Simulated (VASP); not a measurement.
Output of a VASP run:

File OSZICAR:
```
       N       E                     dE             d eps       ncg     rms          rms(c)
DAV:   1     0.139000997908E+03    0.13900E+03   -0.97116E+03   256   0.105E+03
DAV:   2    -0.683790414838E+00   -0.13968E+03   -0.13655E+03   288   0.295E+02
DAV:   3    -0.106506548360E+02   -0.99669E+01   -0.99516E+01   480   0.676E+01
DAV:   4    -0.108525338532E+02   -0.20188E+00   -0.20184E+00   360   0.881E+00
DAV:   5    -0.108616413052E+02   -0.91075E-02   -0.91074E-02   432   0.126E+00    0.527E+00
DAV:   6    -0.947904715761E+01    0.13826E+01   -0.41872E+00   280   0.864E+00    0.466E+00
DAV:   7    -0.939854944565E+01    0.80498E-01   -0.11251E+00   304   0.387E+00    0.369E+00
DAV:   8    -0.941635313001E+01   -0.17804E-01   -0.24000E-01   296   0.212E+00    0.490E-01
DAV:   9    -0.941121092961E+01    0.51422E-02   -0.73148E-02   312   0.938E-01    0.457E-01
DAV:  10    -0.941640923011E+01   -0.51983E-02   -0.83309E-03   256   0.419E-01    0.106E-01
DAV:  11    -0.941670229420E+01   -0.29306E-03   -0.24819E-03   328   0.186E-01    0.384E-02
DAV:  12    -0.941695119808E+01   -0.24890E-03   -0.12149E-03   256   0.123E-01    0.649E-02
DAV:  13    -0.941692551180E+01    0.25686E-04   -0.18023E-04   368   0.445E-02    0.225E-02
DAV:  14    -0.941692436085E+01    0.11509E-05   -0.15550E-05   240   0.134E-02    0.484E-03
DAV:  15    -0.941692446199E+01   -0.10114E-06   -0.50662E-07   280   0.407E-03
   1 F= -.94169245E+01 E0= -.94169245E+01  d E =-.268644E-18
```

### OUTCAR
```
------------------------ aborting loop because EDIFF is reached ----------------------------------------
  FORCE on cell =-STRESS in cart. coord.  units (eV):
  Direction    XX          YY          ZZ          XY          YZ          ZX
  --------------------------------------------------------------------------------------
  Total        0.2914037      0.2914037      0.2914037      0.0000000      0.0000000     -0.0000000
  in kB        4.5899824      4.5899824      4.5899824      0.0000000      0.0000000     -0.0000000
  external PRESSURE =       4.5899824 kB  Pullay stress =       0.0000000 kB
  volume of cell :      101.72
      direct lattice vectors                 reciprocal lattice vectors
     0.000000000  3.705000000  3.705000000    -0.134952767  0.134952767  0.134952767
     3.705000000  0.000000000  3.705000000     0.134952767 -0.134952767  0.134952767
     3.705000000  3.705000000  0.000000000     0.134952767  0.134952767 -0.134952767
  FREE ENERGIE OF THE ION-ELECTRON SYSTEM (eV)
  ---------------------------------------------------
  free  energy   TOTEN  =        -9.4169244620 eV

  energy  without entropy=       -9.4169244620  energy(sigma->0) =       -9.41692446
```
(Selected blocks of OUTCAR.)

POSCAR:
```
K2S
1
    0.0000000000     3.7050000000     3.7050000000
    3.7050000000     0.0000000000     3.7050000000
    3.7050000000     3.7050000000     0.0000000000
K S
2 1
Direct
  0.2500000000   0.2500000000   0.2500000000
  0.7500000000   0.7500000000   0.7500000000
  0.0000000000   0.0000000000   0.0000000000
```

Q: Reconstruct the remaining input files.

A: This is not unique; one that fits is the input of the run itself, PBE GGA, plane waves, VASP's PBE PAW potentials (set 64).

**INCAR**
```
SYSTEM = K2S
PREC = Accurate
ENCUT = 400
EDIFF = 1E-6
NELM = 100
ALGO = Normal
LREAL = .FALSE.
LASPH = .TRUE.
ISMEAR = 0
SIGMA = 0.05
GGA = PE
LWAVE = .FALSE.
LCHARG = .FALSE.
ISIF = 2
```

**KPOINTS**
```
Automatic
0
gamma
 4 4 4
0 0 0
```

POTCAR, in this order: K_sv S (PBE.64 set). Program: vasp_std.

The compound is K2S in the antifluorite structure. The cell was not relaxed at this level.
